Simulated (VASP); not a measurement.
Input:

```
CELL_PARAMETERS angstrom
      3.98972     0.00000     0.00000
      0.00000     3.98972     0.00000
      0.00000     0.00000     5.03190
ATOMIC_POSITIONS crystal
  Pb 0.50000 0.00000 0.76430
  Pb 0.00000 0.50000 0.23570
  O  0.50000 0.50000 0.00000
  O  0.00000 0.00000 0.00000
```

Method: PBEsol GGA, VASP's PBE PAW potentials (set 64) (plane waves; VASP). Run with 600 eV cut-off, 8×8×6 Γ-centred mesh, Gaussian smearing of 0.050 eV, potentials Pb_d O.

Without a dispersion term in the relaxation, distances and binding between the weakly bound layers, chains or molecules are unreliable, and so is what depends on them. Unless said otherwise, spin-orbit coupling is left out, though it shifts the bands of the heavy elements here.

Each row applies one change to this cell, which was relaxed at other settings and keeps the small stress of the first row; at a fixed cut-off the stress holds a Pulay part, so it need not integrate to ΔE exactly. Stress is in GPa, positive when the cell is compressed; gaps are those on the k-mesh, and 0.00 means metallic.

| change | ΔE (meV/atom) | σxx | σyy | σzz | largest shear component, with its sign (GPa) | largest force (eV/Å) | gap (eV) |
|---|---|---|---|---|---|---|---|
| none | 0.0 | -0.03 | -0.03 | 0.00 | 0.00 | 0.015 | 1.19 |
| shear strain γ_xy = +0.5 % with the ions relaxed | 0.1 | 0.01 | 0.01 | 0.05 | -0.29 | 0.003 | 1.19 |
| shear strain γ_xy = -0.5 % with the ions relaxed | 0.1 | 0.01 | 0.01 | 0.05 | 0.29 | 0.003 | 1.19 |
| shear strain γ_xy = +1.0 % with the ions relaxed | 0.4 | 0.01 | 0.01 | 0.05 | -0.58 | 0.003 | 1.19 |
| shear strain γ_xy = -1.0 % with the ions relaxed | 0.4 | 0.01 | 0.01 | 0.05 | 0.58 | 0.003 | 1.19 |
| shear strain γ_xy = +1.5 % with the ions relaxed | 0.8 | 0.02 | 0.02 | 0.05 | -0.88 | 0.003 | 1.18 |
| shear strain γ_xy = -1.5 % with the ions relaxed | 0.8 | 0.02 | 0.02 | 0.05 | 0.88 | 0.003 | 1.18 |
| shear strain γ_xy = +2.0 % with the ions relaxed | 1.5 | 0.02 | 0.02 | 0.05 | -1.17 | 0.003 | 1.18 |
| shear strain γ_xy = -2.0 % with the ions relaxed | 1.5 | 0.02 | 0.02 | 0.05 | 1.17 | 0.003 | 1.18 |
| shear strain γ_xy = +2.5 % with the ions relaxed | 2.3 | 0.03 | 0.03 | 0.06 | -1.46 | 0.003 | 1.18 |
| shear strain γ_xy = -2.5 % with the ions relaxed | 2.3 | 0.03 | 0.03 | 0.06 | 1.46 | 0.003 | 1.18 |
| shear strain γ_xy = +3.0 % with the ions relaxed | 3.3 | 0.04 | 0.04 | 0.06 | -1.75 | 0.003 | 1.17 |
| shear strain γ_xy = -3.0 % with the ions relaxed | 3.3 | 0.04 | 0.04 | 0.06 | 1.75 | 0.003 | 1.17 |

Failed runs are left out, and for metals the shear rows, which the mesh's noise covers.

The compound is PbO in the litharge structure.
